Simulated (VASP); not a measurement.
Given:

```xyz
5
Lattice="-2.0774 2.0774 6.5492 2.0774 -2.0774 6.5492 2.0774 2.0774 -6.5492" Properties=species:S:1:pos:R:3 pbc="T T T"
Rb     0.0000     0.0000     4.5589
Rb     0.0000     0.0000     8.5396
Ni     0.0000     0.0000     0.0000
O      0.0000     0.0000    11.4089
O      0.0000     0.0000     1.6896
```

Computed with LDA (Ceperley-Alder, Perdew-Zunger), VASP's LDA PAW potentials (set 64) (plane waves; VASP 6.6.1). Run with 400 eV cut-off, 5×5×5 Γ-centred mesh, Fermi-Dirac smearing of 0.020 eV, potentials Rb_sv Ni O.

At this cut-off the stress carries a Pulay error, which pulls relaxed volumes low. The run has a spin-polarised start. It ends with 2.0 μB per cell. Other spin orders were not tried in this run.

Task: Which forces act on the atoms, in eV/Å?

Result: 
| atom | Fx | Fy | Fz |
|---|---|---|---|
| Rb1 | 0.000 | 0.000 | 0.034 |
| Rb2 | 0.000 | 0.000 | -0.034 |
| Ni3 | 0.000 | 0.000 | 0.000 |
| O4 | 0.000 | 0.000 | 0.438 |
| O5 | 0.000 | 0.000 | -0.438 |

Task: Give the stress tensor in GPa (positive for a compressed cell).

Result: 
```
-4.21   0.00   0.00
 0.00  -4.21   0.00
 0.00   0.00  -6.53
```
The pressure is its mean diagonal, -4.98 GPa.

The structure comes from a computed database's Rb2NiO2 entry; how it stands against other phases isn't given here. The cell was not relaxed at this level. The k-mesh is coarse (spacing up to 0.43 per Å, 2π included), so the numbers may not be converged in it.
